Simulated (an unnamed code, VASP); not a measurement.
# WO2: VASP beside the unnamed code

One calculation is typed for both programs; each brings its own data sets. How far apart do they land? The cell is taken from a series of runs on this material, whose earlier steps may have relaxed, scaled, displaced or heated it; both programs get it as it stands.

Method: plane waves, with VASP 6.6.1 beside it; LDA, in the unnamed code.

## Step 1: Starting point

The cell holds 3 atoms: 1 W and 2 O. Cell: a = 2.709 Å, b = 2.709 Å, c = 28.700 Å, α = 90.0°, β = 90.0°, γ = 120.0°. Vacuum lies along c.

## Step 2: unnamed code: zone-centre phonons, LDA, pair 1

The unnamed code runs on its PAW soft_1 files.

Second derivatives magnify differences that forces hide, and they need a tight electronic threshold.

Contents of input.yaml:

```yaml
crystal:
  lattice:
    - [2.708944212, 0.0, 0.0]
    - [-1.354472106, 2.346014505, 0.0]
    - [0.0, 0.0, 28.7]
  atoms:
    - { symbol: W, position: [0.3333333333, 0.6666666667, 0.3484320557] }
    - { symbol: O, position: [0.6666666667, 0.3333333333, 0.3917114154] }
    - { symbol: O, position: [0.6666666667, 0.3333333333, 0.3051526961] }
  periodic: [true, true, false]
kpoints:
  mp_grid: { grid: [12, 12, 1] }
hamiltonian:
  xc: lda
  pseudopotentials: { kind: paw, paw: { folder: soft_1 }, xc_functional: pbe }
scf:
  occupations: { method: fixed }
output:
  eigenvalues: true
phonons:
  method: dfpt
```

Command:

```bash
$ dft run input.yaml --threads 4 --pin off --max-ram 16384MiB --backend cpu --events-out ev --progress --plain --runs-dir out
```

Numbers of over 12 decimals in the logs are rounded to 6 here.

The program printed:

```text
Warning: crystal.symmetry: narrowed to the stabiliser of the run's FFT grids — unitary ops 12 → 6. A phonons.method: dfpt run fills in the rows of the dynamical matrix that it does not solve by its symmetry operations, which is exact only for operations that map its FFT grids onto themselves: filled in by any other, the frequencies could depend on the order in which like atoms are typed, or, by more than the grids' own error, on where the crystal sits among the grids' points. Excluded: 6 operations. The run can therefore solve more perturbations, solve them on more k-points, or both, and cost more. [rest of the remark cut]
Engine: dft, aarch64-unknown-linux-gnu
Pseudopotentials: kind: paw
Pseudopotential: W, paw, valence charge 14, recommended cutoff 420 eV (normal), soft_1/W.paw
Pseudopotential: O, paw, valence charge 6, recommended cutoff 420 eV (normal), soft_1/O.paw
Functional definition: SPW92
  exchange = slater_x
  correlation = pw_c
Crystal: 3 atoms, lattice volume = 182.395 Å³
Basis set: ecut = 420 eV, 3605 PW (Γ), exchange–correlation on 40×40×384 points (8 copies of the dense FFT grid, shifted against one another)
Bands: 17, of which v1, the nominal top of the filled ones, is band 13 counted from 1 (12 counted from 0)
Symmetry: 12 space group operations
k-points: 43 of 144 (irreducible under 2 space group operations, time reversal used)
Non-local potential: W, projectors of the file, l = 0: 3, l = 1: 2, l = 2: 2, l = 3: 1
Non-local potential: O, projectors of the file, l = 0: 2, l = 1: 2, l = 2: 1
PAW form: soft (Blöchl's): semilocal exchange-correlation on the pseudo side does not see the compensation charge
PAW frozen core: W, regenerated for the run's functional, and the local potential with it (the file was generated under x = pbe(κ = 0.804, μ = 0.219515), c = pbe(β = 0.066725))
PAW frozen core: O, regenerated for the run's functional, and the local potential with it (the file was generated under x = pbe(κ = 0.804, μ = 0.219515), c = pbe(β = 0.066725))
PAW one-centre angular grid: W, 590 points (default); XC on 64 Gauss nodes
PAW one-centre angular grid: O, 110 points (default); XC on 64 Gauss nodes
Initial density: superposition of atomic densities (neutral atoms: chi_scale 0, normalization atom)
Initial wavefunctions: pseudopotential atomic-orbital guess
Functional: x = slater, c = lda
SCF iter   1: F=—  HF=-11243.978800 eV  |F-HF|=—  |Δ(HF+E_count)|=         —  Δρ=6.69e-2  dr2=8.18e0  ethr=3.10e-3  ⟨swp⟩=7.7  Hψ=5227  notcnv=0  defer=72
preconditioner: auto → Resta (q_TF=auto, 1.972 Å⁻¹)  ε∞=1.7  [insulator: Δε(μ)=2.241 eV  Ē_g=13.864 eV  n_scr=18 (ndim 8)  ℏωp=11.7 eV  f_vac=0.799  ε∞_Penn≈1.7  vacuum switching on, ρ_ref=1.4e-2 e/Å³]
SCF iter   2: F=—  HF=-11242.998117 eV  |F-HF|=—  |Δ(HF+E_count)|=   9.81e-1  Δρ=5.23e-2  dr2=4.99e0  ethr=3.10e-3  ⟨swp⟩=6.6  Hψ=3239  notcnv=0  defer=80
SCF iter   3: F=—  HF=-11242.049727 eV  |F-HF|=—  |Δ(HF+E_count)|=   9.48e-1  Δρ=1.20e-2  dr2=1.48e-1  ethr=3.10e-3  ⟨swp⟩=4.8  Hψ=2513  notcnv=0  defer=70
SCF iter   4: F=—  HF=-11242.012351 eV  |F-HF|=—  |Δ(HF+E_count)|=   3.74e-2  Δρ=2.49e-3  dr2=1.19e-2  ethr=5.68e-4  ⟨swp⟩=4.0  Hψ=1882  notcnv=0  defer=84
SCF iter   5: F=—  HF=-11242.010429 eV  |F-HF|=—  |Δ(HF+E_count)|=   1.92e-3  Δρ=5.64e-4  dr2=8.19e-4  ethr=4.59e-5  ⟨swp⟩=4.0  Hψ=1810  notcnv=0  defer=86
SCF iter   6: F=—  HF=-11242.010248 eV  |F-HF|=—  |Δ(HF+E_count)|=   1.81e-4  Δρ=1.84e-4  dr2=7.13e-5  ethr=3.15e-6  ⟨swp⟩=4.3  Hψ=1927  notcnv=0  defer=86
SCF iter   7: F=—  HF=-11242.010225 eV  |F-HF|=—  |Δ(HF+E_count)|=   2.32e-5  Δρ=1.70e-5  dr2=5.20e-7  ethr=2.74e-7  ⟨swp⟩=4.0  Hψ=1714  notcnv=0  defer=86
SCF iter   8: F=—  HF=-11242.010325 eV  |F-HF|=—  |Δ(HF+E_count)|=   1.00e-4  Δρ=3.36e-6  dr2=2.41e-8  ethr=2.00e-9  ⟨swp⟩=4.3  Hψ=1906  notcnv=0  defer=84
SCF iter   9: F=—  HF=-11242.010325 eV  |F-HF|=—  |Δ(HF+E_count)|=   5.73e-9  Δρ=1.14e-6  dr2=3.22e-9  ethr=9.27e-11  ⟨swp⟩=3.4  Hψ=1587  notcnv=0  defer=84
SCF iter  10: F=-11242.010325 eV  HF=-11242.010325 eV  |F-HF|=6.18e-11  |Δ(HF+E_count)|=  5.75e-10  Δρ=1.17e-7  dr2=1.57e-11  ethr=1.00e-12  ⟨swp⟩=19.2  Hψ=9144  notcnv=0
SCF 1 converged in 10 iterations: F = -11242.010325 eV  dr2 = 1.57e-11
  greatest PAW one-centre occupation: 0.999 electrons in one spin orbital (limit 2), on the W atom at site 0 (counted from 0), in its partial waves of l = 0
DFPT response loops at Γ: preconditioner auto → none (the input reference at scf.mixing.eps_inf says where Resta's filter doesn't serve); β = 0.50; Broyden in place of MSR1
SCF converged after 10 iterations
Free energy (F): -11242.010325 eV
Harris-Foulkes:  -11242.010325 eV  (|F-HF|=6.18e-11)
Internal energy: -11242.010325 eV  (E = F + TS)
E sigma→0 (E₀):  -11242.010325 eV
Fermi energy:    -6.975312 eV
--- Per-component energies (eV) ---
  E_band       = -714.825363
  E_kinetic    = 763.682663
  E_local      = -59607.622966  (includes V_loc(G=0)·N_el)
  E_nonlocal   = 88.956766
  E_hartree    = 29355.251531
  E_xc         = -408.196511
  E_vxc        = -414.417680  (∫ρ·V_xc dr)
  E_paw        = -8627.914643  (= ΣΔE_a)
  E_vpaw       = -255.928933  (= ΣTr[D̂ρ^β])
  E_aug_tail   = 0.001774  (compensation charges beyond the density's cutoff)
  E_ewald      = 27193.353968
  E_core_change = 0.477092  (= ΣΔE_core)
  E_smearing   = -0.000000  (= −TS)
  E_closure    = 0.000000  (closes the sum)
  Σ components = -11242.010325   (vs F -11242.010325, Δ=0.00e0)
--- Band table (eV; the first three rows and the last of 43) ---
  k-point 0: bands = [... 9 lower, -11.1714, -11.1714, -10.6039, -6.9753, -4.6918, -4.6918, -3.2398, -3.2398]
  k-point 1: bands = [... 9 lower, -11.6199, -11.3323, -10.2944, -7.1658, -4.6442, -4.6201, -3.3719, -3.0299]
  k-point 2: bands = [... 9 lower, -12.1228, -11.7335, -10.0926, -7.7861, -4.4569, -4.3137, -3.4637, -2.5011]
  k-point 42: bands = [... 9 lower, -11.9830, -11.5503, -10.3603, -8.9426, -3.9148, -1.8937, -1.8077, -1.2934]
--- Phonons (Γ-DFPT): 6 representative perturbations + reference, on 43 of 144 k-points (Σ response iterations 30) ---
  ASR residual: 1.778e-4 → 0.000e0 eV/Å²; symmetrization residual: 1.091e-5 eV/Å²
  The last average, over the group as it would stand without the narrowing to the FFT grids, took up to 1.050e-6 eV/Å² of the zone centre's force constants
  ASR residual per site (eV/Å²): 1.78e-4 7.42e-5 7.19e-5
  Γ frequencies (cm⁻¹): 0.00 0.00 0.00 529.76 529.76 546.68 546.68 739.43 765.44
  non-analytic LO–TO correction: not included (Born effective charges unavailable; polar crystals: no LO–TO splitting at Γ)
```

Run time: 22 s. Hardware: 4 threads of Arm Neoverse V2, shared host; peak memory 0.7 GiB.

[end of part 1 of 3]

[Lines on the potential files, build, host, timing and source positions are cut from VASP's logs without a mark.]

[Logs are printed without paths, hosts, clocks, repeated set-up lines and the standing remarks that a program may print on its own settings, such as how far it seeks lower states.]

[Hosts, paths, dates, database ids (printed as entryN), source tags and the programs' standing remarks are cut or masked in the printed files.]

[VASP runs that did not converge can be left out without a line of their own.]
